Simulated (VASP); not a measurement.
Wanted: the native input for a VASP 6.6.1 run.

```yaml
Task: single point
Functional: PBE
Potentials_or_basis: VASP PAW PBE potentials, release 64 (Au, Ga_d, Ce)
Cutoff: 520 eV
k_mesh: 6 × 6 × 6
Occupations: fermi-dirac, width 0.1 eV
Spin: no spin polarisation
Dipole_correction: no
Further_INCAR_settings: ALGO = Fast; EDIFF = 1e-06; NBANDS = 38
```

The structure of CeGa2Au2 lies in POSCAR:

```
CeGa2Au2
1.0
    0.0000000000      4.4643540000      0.0000000000
    4.4643540000      0.0000000000      0.0000000000
    2.2321770000      2.2321770000     -5.2837480000
Au Ga Ce
2 2 1
Direct
    0.7500000000      0.2500000000      0.5000000000
    0.2500000000      0.7500000000      0.5000000000
    0.3822439093      0.3822439093      0.2355121813
    0.6177560907      0.6177560907      0.7644878187
    0.0000000000      0.0000000000      0.0000000000
```

The cell was built by a generator and needn't be a form met in nature.

These files were run (other wordings do the same):

INCAR

```
PREC = Accurate
ENCUT = 520
EDIFF = 1E-6
ISMEAR = -1
SIGMA = 0.1
LREAL = F
LASPH = T
NELM = 100
ALGO = Fast
ISIF = 2
LWAVE = F
LCHARG = F
GGA = PE
NBANDS = 38
```

KPOINTS

```
regular mesh
0
Gamma
  6 6 6
```

Potentials or basis: VASP PAW PBE potentials, release 64 (Au, Ga_d, Ce).

Run with:

```sh
$ cat potpaw_PBE.64/Au/POTCAR potpaw_PBE.64/Ga_d/POTCAR potpaw_PBE.64/Ce/POTCAR > POTCAR
$ mpirun -np 1 vasp_std > vasp.out
```

It gave:

```yaml
Pressure: -1.7 GPa
Band_gap_on_the_k_mesh: none (metal or under the smearing width)
```

Caveat: without U or exact exchange the f levels are misplaced, which can close gaps and shift moments and volumes.

It took 9.2 min on 1 thread of AMD EPYC 7R13 Processor (Zen 3), on a shared host, peak memory 0.3 GiB.
